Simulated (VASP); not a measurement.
The cell holds one Hf (hcp) (0 0 0 1) slab, with vacuum along c, ions free to move until forces fall under 0.03 eV/Å, no reconstruction beyond this cell, dipole correction on.

Here is the system:

```yaml
crystal:
  lattice:
    - [3.20090, 0.00000, 0.00000]
    - [-1.60045, 2.77206, 0.00000]
    - [0.00000, 0.00000, 25.14191]
  atoms:
    - { symbol: Hf, position: [0.66667, 0.33333, 0.44702] }
    - { symbol: Hf, position: [0.33333, 0.66667, 0.35341] }
    - { symbol: Hf, position: [0.66667, 0.33333, 0.64659] }
    - { symbol: Hf, position: [0.33333, 0.66667, 0.55298] }
```

Computed with PBE GGA, VASP's PBE PAW potentials (set 64) (plane waves; VASP). Numerical set-up: 400 eV cut-off, 10×10×1 Γ-centred mesh, first-order Methfessel-Paxton smearing of 0.10 eV, potentials Hf_pv.

Slab and bulk use different k-meshes, so the surface energy is good to a few per cent at best. Unless said otherwise, spin-orbit coupling is left out, though it shifts the bands of the heavy elements here.

Question: Predict its surface energy, work function, band gap (on the k-mesh).

Answer: 
* **surface energy**: 1.70 J/m²
* **work function**: 4.39 eV
* **band gap (on the k-mesh)**: none (metal, semimetal or under 0.01 eV)

The cell is a thin slab with vacuum, built from Hf (hcp): (001) face.
